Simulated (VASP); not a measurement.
# Shielding tensors and field gradients of Si, part 2 of 4

What are the shielding tensors of Si? The cell has space group Fd-3m. The start is a computed cell from the Materials Project.

VASP 6.6.1, plane waves and PAW; the level of theory is named at each step.

So far. Step 2 (Ground state): The cell has a gap of 0.586 eV on this mesh.

## 3. Shielding tensors

This step: chemical shifts by linear response (GIPAW), PBE; plane waves and PAW (Si) (VASP 6.6.1).

LCHIMAG computes the induced currents by linear response. It needs tightly converged orbitals and a cutoff well above the default; LEFG adds the field gradients at no cost.

Contents of INCAR:

```
SYSTEM = Si
PREC = Accurate
ENCUT = 350
EDIFF = 1E-09
NELM = 100
ISMEAR = 0
SIGMA = 0.01
LREAL = .FALSE.
ALGO = Normal
GGA = PE
NBANDS = 10
LWAVE = .FALSE.
LCHARG = .FALSE.
KPAR = 2
LCHIMAG = .TRUE.
LEFG = .TRUE.
DQ = 0.001
ICHIBARE = 1
LNMR_SYM_RED = .TRUE.
```

Contents of POSCAR:

```
Si
1.0
    0.0000000000      2.7218511865      2.7218511865
    2.7218511865      0.0000000000      2.7218511865
    2.7218511865      2.7218511865      0.0000000000
Si
2
Direct
    0.5000000000      0.5000000000      0.5000000000
    0.7500000000      0.7500000000      0.7500000000
```

Contents of KPOINTS:

```
Automatic mesh
0
Gamma
9 9 9
0 0 0
```

The projector-augmented-wave data sets are Si (PBE family, release 64).

Started as:

```console
mpirun -np 2 vasp_std
```

Output:

```text
[... set-up lines as in an earlier step ...]
 entering main loop
       N       E                     dE             d eps       ncg     rms          rms(c)
DAV:   1     0.426950909765E+01    0.42695E+01   -0.27586E+03   700   0.477E+02
DAV:   2    -0.106600203730E+02   -0.14930E+02   -0.14588E+02  1038   0.753E+01
DAV:   3    -0.110177445518E+02   -0.35772E+00   -0.35721E+00   852   0.109E+01
DAV:   4    -0.110201875382E+02   -0.24430E-02   -0.24427E-02   890   0.113E+00
DAV:   5    -0.110202048138E+02   -0.17276E-04   -0.17274E-04   862   0.803E-02    0.486E+00
DAV:   6    -0.108984118644E+02    0.12179E+00   -0.72907E-02   800   0.118E+00    0.297E+00
DAV:   7    -0.108426322120E+02    0.55780E-01   -0.13963E-01   772   0.175E+00    0.181E-01
DAV:   8    -0.108438105948E+02   -0.11784E-02   -0.49959E-03   790   0.413E-01    0.807E-02
DAV:   9    -0.108440111373E+02   -0.20054E-03   -0.19450E-04   874   0.891E-02    0.572E-02
DAV:  10    -0.108440352357E+02   -0.24098E-04   -0.22430E-05   808   0.287E-02    0.504E-03
DAV:  11    -0.108440358274E+02   -0.59174E-06   -0.16062E-06   910   0.719E-03    0.286E-03
DAV:  12    -0.108440360065E+02   -0.17909E-06   -0.41757E-07   752   0.422E-03    0.856E-04
DAV:  13    -0.108440360231E+02   -0.16631E-07   -0.27360E-09   964   0.358E-04    0.220E-04
DAV:  14    -0.108440360294E+02   -0.63325E-08   -0.46093E-10   682   0.146E-04    0.896E-05
DAV:  15    -0.108440360338E+02   -0.43505E-08   -0.25839E-11   416   0.332E-05    0.114E-05
DAV:  16    -0.108440360334E+02    0.43951E-09   -0.35704E-12   398   0.117E-05
ion   1
     0.0000000    -0.0000000     0.0000000     0.0000000    -0.0000000    -0.0000000
     0.0000353    -0.0000000     0.0000000     0.0000000    -0.0000000    -0.0000000
     0.0000487    -0.0000000     0.0000000     0.0000000    -0.0000000    -0.0000000
     0.0000670    -0.0000000     0.0000000     0.0000000    -0.0000000    -0.0000000
     0.0000923    -0.0000000     0.0000000     0.0000000    -0.0000000    -0.0000000

     0.0000000    -0.0000000     0.0000000     0.0000000    -0.0000000    -0.0000000
     0.0000353    -0.0000000     0.0000000     0.0000000    -0.0000000    -0.0000000
     0.0000487    -0.0000000     0.0000000     0.0000000    -0.0000000    -0.0000000
     0.0000670    -0.0000000     0.0000000     0.0000000    -0.0000000    -0.0000000
     0.0000923    -0.0000000     0.0000000     0.0000000    -0.0000000    -0.0000000

ion   2
     0.0000000    -0.0000000     0.0000000     0.0000000    -0.0000000    -0.0000000
     0.0000353    -0.0000000     0.0000000     0.0000000    -0.0000000    -0.0000000
     0.0000487    -0.0000000     0.0000000     0.0000000    -0.0000000    -0.0000000
     0.0000670    -0.0000000     0.0000000     0.0000000    -0.0000000    -0.0000000
     0.0000923    -0.0000000     0.0000000     0.0000000    -0.0000000    -0.0000000

     0.0000000    -0.0000000     0.0000000     0.0000000    -0.0000000    -0.0000000
     0.0000353    -0.0000000     0.0000000     0.0000000    -0.0000000    -0.0000000
     0.0000487    -0.0000000     0.0000000     0.0000000    -0.0000000    -0.0000000
     0.0000670    -0.0000000     0.0000000     0.0000000    -0.0000000    -0.0000000
     0.0000923    -0.0000000     0.0000000     0.0000000    -0.0000000    -0.0000000

   1 F= -.10844036E+02 E0= -.10844036E+02  d E =-.207351E-33
DAV:   1     0.571297378045E+01    0.57130E+01    0.00000E+00     0   0.000E+00
DAV:   2     0.571297378045E+01    0.00000E+00    0.00000E+00     0   0.000E+00
BDIR= 1  IDIR= 2  IQ= -1
DAV:   1     0.114318892274E+02    0.11432E+02   -0.12862E-02   776   0.314E-01
DAV:   2     0.114318714991E+02   -0.17728E-04   -0.17728E-04   770   0.793E-02
DAV:   3     0.114318714008E+02   -0.98255E-07   -0.98281E-07   950   0.820E-03
DAV:   4     0.114318714003E+02   -0.51961E-09   -0.52318E-09   802   0.425E-04
       N       E                     dE             d eps       ncg     rms
RMM:   1    -0.175420734211E+02   -0.17542E+02   -0.51447E+01  1570   0.208E+01
RMM:   2    -0.181657030329E+02   -0.62363E+00   -0.76836E-01  1608   0.422E+00
RMM:   3    -0.181857900569E+02   -0.20087E-01   -0.30713E-02  1645   0.719E-01
RMM:   4    -0.181867154094E+02   -0.92535E-03   -0.19818E-03  1637   0.155E-01
RMM:   5    -0.181867559494E+02   -0.40540E-04   -0.69595E-05  1647   0.299E-02
RMM:   6    -0.181867586449E+02   -0.26954E-05   -0.52774E-06  1638   0.702E-03
RMM:   7    -0.181867588458E+02   -0.20096E-06   -0.34411E-07  1641   0.157E-03
RMM:   8    -0.181867588646E+02   -0.18721E-07   -0.39676E-08  1559   0.384E-04
RMM:   9    -0.181867588658E+02   -0.12875E-08   -0.20100E-09  1365   0.942E-05
RMM:  10    -0.181867588660E+02   -0.11951E-09   -0.21243E-10  1227   0.410E-05
BDIR= 1  IDIR= 2  IQ=  0
DAV:   1     0.114259465848E+02    0.11426E+02    0.46008E-13   392   0.483E-06
DAV:   2     0.114259465849E+02    0.62549E-10   -0.27773E-13   378   0.175E-06
       N       E                     dE             d eps       ncg     rms
RMM:   1    -0.175852931453E+02   -0.17585E+02   -0.51725E+01  1568   0.208E+01
RMM:   2    -0.182153219221E+02   -0.63003E+00   -0.77181E-01  1599   0.422E+00
RMM:   3    -0.182356113896E+02   -0.20289E-01   -0.31015E-02  1611   0.719E-01
RMM:   4    -0.182365491259E+02   -0.93774E-03   -0.20044E-03  1605   0.155E-01
RMM:   5    -0.182365904056E+02   -0.41280E-04   -0.69726E-05  1608   0.296E-02
RMM:   6    -0.182365931545E+02   -0.27489E-05   -0.53130E-06  1608   0.691E-03
RMM:   7    -0.182365933563E+02   -0.20186E-06   -0.33541E-07  1589   0.150E-03
RMM:   8    -0.182365933763E+02   -0.19923E-07   -0.42620E-08  1504   0.373E-04
RMM:   9    -0.182365933776E+02   -0.13781E-08   -0.21376E-09  1287   0.899E-05
RMM:  10    -0.182365933778E+02   -0.13345E-09   -0.24406E-10  1154   0.403E-05
BDIR= 1  IDIR= 2  IQ=  1
DAV:   1     0.114195499861E+02    0.11420E+02   -0.12840E-02   776   0.314E-01
DAV:   2     0.114195321615E+02   -0.17825E-04   -0.17825E-04   782   0.794E-02
DAV:   3     0.114195320704E+02   -0.91159E-07   -0.91124E-07   934   0.777E-03
DAV:   4     0.114195320699E+02   -0.50937E-09   -0.51042E-09   836   0.410E-04
       N       E                     dE             d eps       ncg     rms
RMM:   1    -0.176300493072E+02   -0.17630E+02   -0.52011E+01  1569   0.208E+01
RMM:   2    -0.182669516390E+02   -0.63690E+00   -0.77576E-01  1607   0.422E+00
RMM:   3    -0.182874941155E+02   -0.20542E-01   -0.31392E-02  1641   0.719E-01
RMM:   4    -0.182884509493E+02   -0.95683E-03   -0.20485E-03  1641   0.155E-01
RMM:   5    -0.182884941370E+02   -0.43188E-04   -0.73733E-05  1648   0.301E-02
RMM:   6    -0.182884970699E+02   -0.29330E-05   -0.56834E-06  1636   0.708E-03
[...]
RLQ:   3    -0.280509809693E-01   -0.81411E-04   -0.10523E-04  1509   0.331E-02
RLQ:   4    -0.280549186837E-01   -0.39377E-05   -0.11509E-05  1534   0.542E-03
RLQ:   5    -0.280551445185E-01   -0.22583E-06   -0.28567E-07  1522   0.123E-03
RLQ:   6    -0.280551575233E-01   -0.13005E-07   -0.26620E-08  1377   0.279E-04
RLQ:   7    -0.280551585567E-01   -0.10334E-08   -0.24674E-09  1169   0.791E-05
RLQ:   8    -0.280551586239E-01   -0.67277E-10   -0.68334E-11  1045   0.353E-05
BDIR= 3  IDIR= 1  IQ= -1
DAV:   1     0.114445530086E+02    0.11445E+02   -0.12335E-02   800   0.321E-01
DAV:   2     0.114445340103E+02   -0.18998E-04   -0.18998E-04   778   0.804E-02
DAV:   3     0.114445339160E+02   -0.94385E-07   -0.94376E-07   950   0.790E-03
DAV:   4     0.114445339155E+02   -0.46477E-09   -0.44775E-09   840   0.374E-04
       N       E                     dE             d eps       ncg     rms
RMM:   1    -0.337610541766E+02   -0.33761E+02   -0.12818E+02  1605   0.227E+01
RMM:   2    -0.347292384372E+02   -0.96818E+00   -0.98866E-01  1634   0.381E+00
RMM:   3    -0.347606379551E+02   -0.31400E-01   -0.42701E-02  1640   0.645E-01
RMM:   4    -0.347622754492E+02   -0.16375E-02   -0.33396E-03  1650   0.155E-01
RMM:   5    -0.347623598359E+02   -0.84387E-04   -0.99270E-05  1639   0.297E-02
RMM:   6    -0.347623645306E+02   -0.46947E-05   -0.11534E-05  1645   0.751E-03
RMM:   7    -0.347623648943E+02   -0.36370E-06   -0.37316E-07  1624   0.160E-03
RMM:   8    -0.347623649136E+02   -0.19283E-07   -0.47355E-08  1505   0.408E-04
RMM:   9    -0.347623649153E+02   -0.17321E-08   -0.19105E-09  1324   0.104E-04
RMM:  10    -0.347623649154E+02   -0.11389E-09   -0.25348E-10  1245   0.453E-05
BDIR= 3  IDIR= 1  IQ=  0
DAV:   1     0.114259465849E+02    0.11426E+02    0.44462E-13   392   0.483E-06
DAV:   2     0.114259465849E+02    0.64340E-11   -0.19821E-13   378   0.175E-06
       N       E                     dE             d eps       ncg     rms
RMM:   1    -0.338619396782E+02   -0.33862E+02   -0.12883E+02  1606   0.227E+01
RMM:   2    -0.348015833913E+02   -0.93964E+00   -0.96658E-01  1612   0.376E+00
RMM:   3    -0.348321981935E+02   -0.30615E-01   -0.41529E-02  1629   0.635E-01
RMM:   4    -0.348337936560E+02   -0.15955E-02   -0.32586E-03  1636   0.152E-01
RMM:   5    -0.348338751260E+02   -0.81470E-04   -0.94767E-05  1633   0.290E-02
RMM:   6    -0.348338795795E+02   -0.44535E-05   -0.10936E-05  1630   0.730E-03
RMM:   7    -0.348338799225E+02   -0.34308E-06   -0.34138E-07  1605   0.154E-03
RMM:   8    -0.348338799406E+02   -0.18022E-07   -0.44423E-08  1495   0.392E-04
RMM:   9    -0.348338799422E+02   -0.16569E-08   -0.18039E-09  1310   0.993E-05
RMM:  10    -0.348338799423E+02   -0.10823E-09   -0.24938E-10  1228   0.440E-05
BDIR= 3  IDIR= 1  IQ=  1
DAV:   1     0.114069806858E+02    0.11407E+02   -0.12295E-02   800   0.321E-01
DAV:   2     0.114069617786E+02   -0.18907E-04   -0.18907E-04   768   0.804E-02
DAV:   3     0.114069616767E+02   -0.10193E-06   -0.10191E-06   982   0.835E-03
DAV:   4     0.114069616763E+02   -0.39566E-09   -0.40704E-09   800   0.351E-04
       N       E                     dE             d eps       ncg     rms
RMM:   1    -0.339444275390E+02   -0.33944E+02   -0.12931E+02  1608   0.227E+01
RMM:   2    -0.348667930493E+02   -0.92237E+00   -0.95009E-01  1632   0.372E+00
RMM:   3    -0.348968869294E+02   -0.30094E-01   -0.40830E-02  1636   0.628E-01
RMM:   4    -0.348984576583E+02   -0.15707E-02   -0.32146E-03  1653   0.150E-01
RMM:   5    -0.348985374755E+02   -0.79817E-04   -0.92688E-05  1645   0.287E-02
RMM:   6    -0.348985418163E+02   -0.43408E-05   -0.10607E-05  1651   0.722E-03
RMM:   7    -0.348985421537E+02   -0.33739E-06   -0.34450E-07  1628   0.153E-03
RMM:   8    -0.348985421716E+02   -0.17868E-07   -0.43511E-08  1500   0.390E-04
RMM:   9    -0.348985421733E+02   -0.16699E-08   -0.18210E-09  1321   0.100E-04
RMM:  10    -0.348985421734E+02   -0.10879E-09   -0.24393E-10  1243   0.442E-05
BDIR= 3  IDIR= 2  IQ= -1
DAV:   1     0.114318892273E+02    0.11432E+02   -0.12862E-02   776   0.314E-01
DAV:   2     0.114318714991E+02   -0.17728E-04   -0.17728E-04   770   0.793E-02
DAV:   3     0.114318714008E+02   -0.98286E-07   -0.98281E-07   950   0.820E-03
DAV:   4     0.114318714003E+02   -0.50704E-09   -0.52318E-09   802   0.425E-04
       N       E                     dE             d eps       ncg     rms
RMM:   1    -0.332762568887E+02   -0.33276E+02   -0.13051E+02  1602   0.228E+01
RMM:   2    -0.338099950656E+02   -0.53374E+00   -0.74017E-01  1605   0.334E+00
RMM:   3    -0.338333160981E+02   -0.23321E-01   -0.28341E-02  1609   0.555E-01
RMM:   4    -0.338345885511E+02   -0.12725E-02   -0.28570E-03  1621   0.130E-01
RMM:   5    -0.338346531922E+02   -0.64641E-04   -0.67939E-05  1620   0.248E-02
RMM:   6    -0.338346566230E+02   -0.34308E-05   -0.87299E-06  1620   0.620E-03
RMM:   7    -0.338346568988E+02   -0.27585E-06   -0.26537E-07  1606   0.130E-03
RMM:   8    -0.338346569128E+02   -0.14027E-07   -0.34638E-08  1482   0.329E-04
RMM:   9    -0.338346569142E+02   -0.13263E-08   -0.13894E-09  1289   0.849E-05
RMM:  10    -0.338346569143E+02   -0.81478E-10   -0.18940E-10  1194   0.405E-05
BDIR= 3  IDIR= 2  IQ=  0
DAV:   1     0.114259465849E+02    0.11426E+02    0.45521E-13   392   0.483E-06
DAV:   2     0.114259465849E+02    0.24750E-10   -0.40722E-13   378   0.175E-06
       N       E                     dE             d eps       ncg     rms
RMM:   1    -0.330695351963E+02   -0.33070E+02   -0.12932E+02  1601   0.227E+01
RMM:   2    -0.336100475354E+02   -0.54051E+00   -0.74948E-01  1585   0.337E+00
RMM:   3    -0.336336389558E+02   -0.23591E-01   -0.28639E-02  1597   0.559E-01
RMM:   4    -0.336349251863E+02   -0.12862E-02   -0.28904E-03  1602   0.131E-01
RMM:   5    -0.336349908677E+02   -0.65681E-04   -0.68772E-05  1602   0.249E-02
RMM:   6    -0.336349943879E+02   -0.35201E-05   -0.90173E-06  1597   0.625E-03
RMM:   7    -0.336349946697E+02   -0.28187E-06   -0.26738E-07  1577   0.131E-03
RMM:   8    -0.336349946843E+02   -0.14535E-07   -0.35966E-08  1467   0.333E-04
RMM:   9    -0.336349946856E+02   -0.13526E-08   -0.14710E-09  1274   0.857E-05
RMM:  10    -0.336349946857E+02   -0.82956E-10   -0.18927E-10  1174   0.403E-05
BDIR= 3  IDIR= 2  IQ=  1
DAV:   1     0.114195499861E+02    0.11420E+02   -0.12840E-02   776   0.314E-01
DAV:   2     0.114195321615E+02   -0.17825E-04   -0.17825E-04   782   0.794E-02
DAV:   3     0.114195320704E+02   -0.91113E-07   -0.91124E-07   934   0.777E-03
DAV:   4     0.114195320699E+02   -0.55355E-09   -0.51041E-09   836   0.410E-04
       N       E                     dE             d eps       ncg     rms
RMM:   1    -0.328475146449E+02   -0.32848E+02   -0.12795E+02  1601   0.227E+01
RMM:   2    -0.334057887642E+02   -0.55827E+00   -0.76255E-01  1607   0.341E+00
RMM:   3    -0.334297994414E+02   -0.24011E-01   -0.29318E-02  1602   0.566E-01
RMM:   4    -0.334311087801E+02   -0.13093E-02   -0.29335E-03  1624   0.133E-01
RMM:   5    -0.334311764200E+02   -0.67640E-04   -0.72295E-05  1623   0.254E-02
RMM:   6    -0.334311801120E+02   -0.36920E-05   -0.94559E-06  1621   0.640E-03
RMM:   7    -0.334311804058E+02   -0.29381E-06   -0.28221E-07  1609   0.135E-03
RMM:   8    -0.334311804210E+02   -0.15237E-07   -0.37768E-08  1491   0.344E-04
RMM:   9    -0.334311804224E+02   -0.13761E-08   -0.15151E-09  1303   0.880E-05
RMM:  10    -0.334311804225E+02   -0.85237E-10   -0.19297E-10  1203   0.411E-05
       N       E                     dE             d eps       ncg     rms
RLQ:   1    -0.341338668960E-01   -0.34134E-01   -0.47302E-02   909   0.107E+00
RLQ:   2    -0.355271167577E-01   -0.13932E-02   -0.46569E-03  1405   0.174E-01
RLQ:   3    -0.356243897050E-01   -0.97273E-04   -0.11109E-04  1394   0.331E-02
RLQ:   4    -0.356283250834E-01   -0.39354E-05   -0.11950E-05  1423   0.482E-03
RLQ:   5    -0.356285927412E-01   -0.26766E-06   -0.42055E-07  1343   0.110E-03
RLQ:   6    -0.356286084712E-01   -0.15730E-07   -0.39526E-08  1169   0.251E-04
RLQ:   7    -0.356286098046E-01   -0.13334E-08   -0.30211E-09  1033   0.768E-05
RLQ:   8    -0.356286098626E-01   -0.57987E-10   -0.10152E-10   908   0.356E-05
```

Run time: 32 s. Hardware: 2 MPI ranks of Intel Xeon 6975P-C (Granite Rapids), shared host; peak memory 0.29 GiB.

Parts of OUTCAR (step 3):

```text
 Found     35 irreducible k-points:

   k-points           NKPTS =     35   k-points in BZ     NKDIM =     35   number of bands    NBANDS=     10

   dimension x,y,z NGX =    24 NGY =   24 NGZ =   24
   dimension x,y,z NGXF=    48 NGYF=   48 NGZF=   48

   ENCUT  =  350.0 eV  25.72 Ry    5.07 a.u.   5.87  5.87  5.87*2*pi/ulx,y,z

   NELECT =       8.0000    total number of electrons

  Total        0.3047287      0.3047287      0.3047287      0.0000000      0.0000000     -0.0000000
  in kB       12.1060056     12.1060056     12.1060056      0.0000000      0.0000000     -0.0000000
  external PRESSURE =      12.1060056 kB  Pullay stress =       0.0000000 kB

  energy-cutoff  :      350.00
  volume of cell :       40.33
      direct lattice vectors                 reciprocal lattice vectors
     0.000000000  2.721851186  2.721851186    -0.183698507  0.183698507  0.183698507
     2.721851186  0.000000000  2.721851186     0.183698507 -0.183698507  0.183698507
     2.721851186  2.721851186  0.000000000     0.183698507  0.183698507 -0.183698507

 POSITION                                       TOTAL-FORCE (eV/Angst)
 -----------------------------------------------------------------------------------
      2.72185      2.72185      2.72185        -0.000000     -0.000000     -0.000000
      4.08278      4.08278      4.08278         0.000000      0.000000      0.000000
 -----------------------------------------------------------------------------------
    total drift:                                0.000000      0.000000      0.000000

 Electric field gradients after diagonalization (V/A^2)
 (convention: |V_zz| > |V_xx| > |V_yy|)
----------------------------------------------------------------------
 ion       V_xx      V_yy      V_zz     asymmetry (V_yy - V_xx)/ V_zz
----------------------------------------------------------------------
   1       0.000     0.000    -0.000       0.000
   2       0.000     0.000    -0.000       0.000
----------------------------------------------------------------------

  ORBITAL MAGNETIC SUSCEPTIBILITY, excluding core contribution
 -------------------------------------------------------------
  Approximate magnetic susceptibility, pGv (10^-6 cm^3/mole)
     1        -94.403920          0.000000          0.000000
     2          0.000000        -94.403920          0.000000
     3         -0.000000         -0.000000        -94.403920
 -------------------------------------------------------------
  Approximate magnetic susceptibility, vGv (10^-6 cm^3/mole)
     1        -78.223230         -0.000000          0.000000
     2          0.000000        -78.223230          0.000000
     3         -0.000000          0.000000        -78.223230

  CSA tensor (J. Mason, Solid State Nucl. Magn. Reson. 2, 285 (1993))
  for chemical shielding  (including the isotropic core contribution)

  BDIR labels direction of applied magnetic field (i.e. B0)
  For BDIR==1, B0 along x-axis, etc.
  Induced field listed along cartesian directions for each BDIR
 ------------------------------------------------------------------------------------------
                 EXCLUDING G=0 CONTRIBUTION              INCLUDING G=0 CONTRIBUTION
 ------------------------------------------------------------------------------------------
  ion  BDIR            X           Y           Z                X           Y           Z
          (   iso_shield        span        skew ) (   iso_shield        span        skew )
 ------------------------------------------------------------------------------------------
    1     1     374.5853     -0.0000     -0.0000         408.7790     -0.0000     -0.0000
          2      -0.0000    374.5853      0.0000          -0.0000    408.7790      0.0000
          3       0.0000      0.0000    374.5853           0.0000      0.0000    408.7790
          (     374.5853      0.0000      0.0000 ) (     408.7790      0.0000      0.0000 )

    2     1     374.5853     -0.0000     -0.0000         408.7790     -0.0000     -0.0000
          2      -0.0000    374.5853      0.0000          -0.0000    408.7790      0.0000
          3       0.0000      0.0000    374.5853           0.0000      0.0000    408.7790
          (     374.5853      0.0000      0.0000 ) (     408.7790      0.0000      0.0000 )
 ------------------------------------------------------------------------------------------

[... 4 parts as in an earlier step ...]

[... 2 further parts left out ...]
```

Numbers from this step:

```yaml
fermi_energy: 5.837 eV
pressure: 1.211 GPa
gap_on_the_k_mesh: 0.5986 eV
least_direct_gap_on_the_k_mesh: 2.563 eV
```

Valence and core; the G = 0 term is that of a spherical sample. NMR shielding, by row:

```tsv
atom	isotropic shielding (ppm)	span (ppm)	skew	isotropic shielding without the G = 0 term (ppm)
Si1	408.8	0	-	374.6
Si2	408.8	0	-	374.6
```

Ordered as |Vzz| ≥ |Vxx| ≥ |Vyy|, the program's way. Electric field gradients, by row:

```tsv
atom	Vxx (V/Å²)	Vyy (V/Å²)	Vzz (V/Å²)	asymmetry
Si1	0	0	0	-
Si2	0	0	0	-
```

(Continued in part 3 of 4.)

[Lines on the potential files, build, host, timing and source positions are cut from VASP's logs without a mark.]

[Logs are printed without paths, hosts, clocks, repeated set-up lines and the standing remarks that a program may print on its own settings, such as how far it seeks lower states.]

[Hosts, paths, dates, database ids (printed as entryN), source tags and the programs' standing remarks are cut or masked in the printed files.]
